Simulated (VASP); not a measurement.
The system is PmN.

```
CELL_PARAMETERS angstrom
1.29319 0.74662 4.12610
-1.29319 0.74662 4.12610
0.00000 -1.49325 4.12610
ATOMIC_POSITIONS crystal
Pm 0.50000 0.50000 0.50000
N 0.00000 0.00000 0.00000
```

The cell comes from a database or a generator and needn't be the stable form of this composition.

Base run:

* Program: VASP 6.6.1
* Functional: PBE
* Potentials or basis: VASP PAW PBE potentials, release 64 (Pm, N)
* Cutoff: 520 eV
* k mesh: 8 × 8 × 8
* Occupations: gaussian, width 0.05 eV
* Spin: collinear spin, ferromagnetic start
* Starting moments: [4.0, 0.0] μB
* Hubbard terms: Pm f U = 4 eV

Its results: pressure 57.0 GPa; site moments Pm +4.25; N -0.17 μB.

Question: The run is repeated on the same cell with these changes: further incar settings from ALGO = Fast; EDIFF = 1e-06; NBANDS = 21 to ALGO = Normal; EDIFF = 1e-06; fixed moment from none to 2 μB. What comes out?

Answer: Pressure 62.2 GPa; site moments Pm +3.28; N -0.90 μB.

Caveats: the magnetic or orbital state may not be the lowest; the pressure on the cell as given is tens of GPa; the moment is held away from its start (some runs); the total moment is fixed, so each spin has its own Fermi level (some runs).

Of two timed runs behind this (PBE+U single point; inputs of 2 atoms), the shorter took 5.4 min of wall time and the longer 13 min, on one MPI rank of Intel Xeon Platinum 8488C (Sapphire Rapids). Launch command: `mpirun -np 1 vasp_std > vasp.out`. The hosts were shared with other jobs, which can slow a run.
